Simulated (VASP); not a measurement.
All values below come from PBE GGA, VASP's PBE PAW potentials (set 64) (plane waves; VASP).

VASP ran on this input.

KPOINTS:
```
Automatic
0
gamma
1 1 1
```

### INCAR
```
SYSTEM  =  Sn27Se27
PREC  =  Normal; ENCUT  =  400; LREAL  =  Auto
LASPH  =  .True.; SYMPREC  =  1E-4
EDIFF  =  1E-5; NELM  =  100; NELMIN  =  4
ALGO  =  Fast; LMAXMIX  =  4
ISMEAR  =  0; SIGMA  =  0.05
GGA  =  PE
IBRION  =  2; NSW  =  20; ISIF  =  2
EDIFFG  =  -0.03
LWAVE  =  .True.; LCHARG  =  .False.
```

POSCAR:
```
Sn27Se27
1.0
  0.0000000000   9.0755871019   9.0755871019
  9.0755871019   0.0000000000   9.0755871019
  9.0755871019   9.0755871019   0.0000000000
Sn Se
27 27
Cart
  0.0000000000   0.0000000000   0.0000000000
  3.0251926754   3.0251926754   0.0000000000
  6.0503944265   6.0503944265   0.0000000000
  3.0251926754   0.0000000000   3.0251926754
  6.0503853509   3.0251926754   3.0251926754
  9.0755871019   6.0503944265   3.0251926754
  6.0503944265   0.0000000000   6.0503944265
  9.0755871019   3.0251926754   6.0503944265
 12.1007888529   6.0503944265   6.0503944265
  0.0000000000   3.0251926754   3.0251926754
  3.0251926754   6.0503853509   3.0251926754
  6.0503944265   9.0755871019   3.0251926754
  3.0251926754   3.0251926754   6.0503853509
  6.0503853509   6.0503853509   6.0503853509
  9.0755871019   9.0755871019   6.0503853509
  6.0503944265   3.0251926754   9.0755871019
  9.0755871019   6.0503853509   9.0755871019
 12.1007888529   9.0755871019   9.0755871019
  0.0000000000   6.0503944265   6.0503944265
  3.0251926754   9.0755871019   6.0503944265
  6.0503944265  12.1007888529   6.0503944265
  3.0251926754   6.0503944265   9.0755871019
  6.0503853509   9.0755871019   9.0755871019
  9.0755871019  12.1007888529   9.0755871019
  6.0503944265   6.0503944265  12.1007888529
  9.0755871019   9.0755871019  12.1007888529
 12.1007888529  12.1007888529  12.1007888529
  3.0252017510   3.0252017510   3.0252017510
  6.0503944265   6.0503944265   3.0252017510
  9.0755871019   9.0755871019   3.0252017510
  6.0503944265   3.0252017510   6.0503944265
  9.0755871019   6.0503944265   6.0503944265
 12.1007797773   9.0755871019   6.0503944265
  9.0755871019   3.0252017510   9.0755871019
 12.1007797773   6.0503944265   9.0755871019
 15.1259724528   9.0755871019   9.0755871019
  3.0252017510   6.0503944265   6.0503944265
  6.0503944265   9.0755871019   6.0503944265
  9.0755871019  12.1007797773   6.0503944265
  6.0503944265   6.0503944265   9.0755871019
  9.0755871019   9.0755871019   9.0755871019
 12.1007797773  12.1007797773   9.0755871019
  9.0755871019   6.0503944265  12.1007797773
 12.1007797773   9.0755871019  12.1007797773
 15.1259724528  12.1007797773  12.1007797773
  3.0252017510   9.0755871019   9.0755871019
  6.0503944265  12.1007797773   9.0755871019
  9.0755871019  15.1259724528   9.0755871019
  6.0503944265   9.0755871019  12.1007797773
  9.0755871019  12.1007797773  12.1007797773
 12.1007797773  15.1259724528  12.1007797773
  9.0755871019   9.0755871019  15.1259724528
 12.1007797773  12.1007797773  15.1259724528
 15.1259724528  15.1259724528  15.1259724528
```

POTCAR, in this order: Sn Se (PBE.64 set). Program: vasp_gam.

### Question
What will the output report for the number of irreducible k-points (NKPTS), largest plane-wave count, number of space-group operations, FFT grid (NGX, NGY, NGZ)?

### Answer

```yaml
number of irreducible k-points (NKPTS): 1
largest_plane_wave_count: 13659
number_of_space_group_operations: 48
FFT grid (NGX, NGY, NGZ): 64 × 64 × 64
```

The cell is a supercell, built from a database entry that may be metastable or hypothetical.
